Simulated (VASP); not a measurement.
Data:

```
CELL_PARAMETERS angstrom
      2.04204    -3.53692     0.00000
      2.04204     3.53692     0.00000
      0.00000     0.00000     5.38290
ATOMIC_POSITIONS crystal
  Te 0.33333 0.66667 0.25325
  Te 0.64830 0.31497 0.74675
  Pt 0.00000 0.00000 0.00000
```

These are PBE GGA, VASP's PBE PAW potentials (set 64) (plane waves; VASP 6.6.1) values and carry that method's errors. Settings: 480 eV cut-off, 8×8×6 Γ-centred mesh, first-order Methfessel-Paxton smearing of 0.10 eV, potentials Te Pt.

**Question.** Which forces act on the atoms, in eV/Å?

**Answer.** 
```
atom      Fx      Fy      Fz
----  ------  ------  ------
Te1    0.006   0.011   0.014
Te2    0.395  -0.037  -0.047
Pt3   -0.402   0.026   0.034
```

**Question.** Give the stress tensor in GPa (positive for a compressed cell).

**Answer.** 
```
 0.37  -0.47  -0.98
-0.47   0.20   0.12
-0.98   0.12  -0.10
```
The pressure is its mean diagonal, 0.16 GPa.

The compound is PtTe2 in the 1T layered structure. This cell was strained or had an atom moved on purpose.
